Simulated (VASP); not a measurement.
OSZICAR of a VASP run on Sn (diamond):

**OSZICAR**
```
       N       E                     dE             d eps       ncg     rms          rms(c)
DAV:   1     0.206397875691E+03    0.20640E+03   -0.15038E+04   576   0.219E+03
DAV:   2     0.164304635168E+02   -0.18997E+03   -0.18795E+03   580   0.430E+02
DAV:   3    -0.142781599295E+01   -0.17858E+02   -0.17691E+02   668   0.143E+02
DAV:   4    -0.197046801511E+01   -0.54265E+00   -0.54091E+00   654   0.262E+01
DAV:   5    -0.199215293214E+01   -0.21685E-01   -0.21684E-01   774   0.490E+00    0.310E+00
DAV:   6    -0.193290426046E+01    0.59249E-01   -0.35941E-02   634   0.244E+00    0.180E+00
DAV:   7    -0.190161540162E+01    0.31289E-01   -0.66200E-02   606   0.260E+00    0.171E-01
DAV:   8    -0.190270818740E+01   -0.10928E-02   -0.49445E-03   650   0.888E-01    0.631E-02
DAV:   9    -0.190291247276E+01   -0.20429E-03   -0.27207E-04   730   0.133E-01    0.184E-02
DAV:  10    -0.190290919617E+01    0.32766E-05   -0.22847E-05   710   0.561E-02    0.491E-03
DAV:  11    -0.190291067322E+01   -0.14771E-05   -0.29363E-06   462   0.122E-02    0.197E-03
DAV:  12    -0.190291090966E+01   -0.23644E-06   -0.13238E-07   312   0.378E-03
   1 F= -.19029109E+01 E0= -.19026497E+01  d E =-.190291E+01
       N       E                     dE             d eps       ncg     rms          rms(c)
DAV:   1    -0.343564331766E+01   -0.15327E+01   -0.36589E+01   636   0.114E+02    0.643E+00
DAV:   2    -0.223951047201E+01    0.11961E+01   -0.20345E+00   732   0.249E+01    0.296E+00
DAV:   3    -0.194188519569E+01    0.29763E+00   -0.10037E+00   748   0.163E+01    0.394E-01
DAV:   4    -0.192813003330E+01    0.13755E-01   -0.52037E-02   734   0.315E+00    0.145E-01
DAV:   5    -0.192640426548E+01    0.17258E-02   -0.28839E-03   740   0.811E-01    0.551E-02
DAV:   6    -0.192618674904E+01    0.21752E-03   -0.40556E-04   646   0.258E-01    0.108E-02
DAV:   7    -0.192618598884E+01    0.76020E-06   -0.14428E-05   768   0.310E-02    0.432E-03
DAV:   8    -0.192618779956E+01   -0.18107E-05   -0.15860E-06   450   0.131E-02    0.290E-03
DAV:   9    -0.192618748695E+01    0.31261E-06   -0.74906E-07   292   0.161E-02
   2 F= -.19261875E+01 E0= -.19259050E+01  d E =-.232766E-01
       N       E                     dE             d eps       ncg     rms          rms(c)
DAV:   1    -0.202408285496E+01   -0.97895E-01   -0.20743E+00   636   0.243E+01    0.164E+00
DAV:   2    -0.194691423740E+01    0.77169E-01   -0.14293E-01   722   0.651E+00    0.728E-01
DAV:   3    -0.192966276534E+01    0.17251E-01   -0.53115E-02   744   0.379E+00    0.107E-01
DAV:   4    -0.192878629570E+01    0.87647E-03   -0.20595E-03   610   0.585E-01    0.267E-02
DAV:   5    -0.192873052131E+01    0.55774E-04   -0.11205E-04   764   0.105E-01    0.127E-02
DAV:   6    -0.192872475038E+01    0.57709E-05   -0.13452E-05   580   0.517E-02    0.537E-03
DAV:   7    -0.192872517414E+01   -0.42375E-06   -0.72672E-07   328   0.659E-03
   3 F= -.19287252E+01 E0= -.19284635E+01  d E =-.258143E-01
```

Problem. Which electronic solver shows in the log?

Solution. It is blocked Davidson (ALGO = Normal, or the opening steps of other solvers). The INCAR had ALGO = Normal.

Problem. Can the final energy be trusted as converged?

Solution. The run converged. It stopped with EDIFF = 1E-6, NELM = 100, NSW = 60 and EDIFFG = -0.01 after 3 ionic steps (rev-vdW-DF2, plane waves, VASP's PBE PAW potentials (set 64)). Energy and stress use the plane-wave basis of the starting cell.

The compound is Sn in the diamond structure, grey tin, stable below 13 °C. This run relaxes it. Symmetry was kept, so distortions that lower it aren't found.
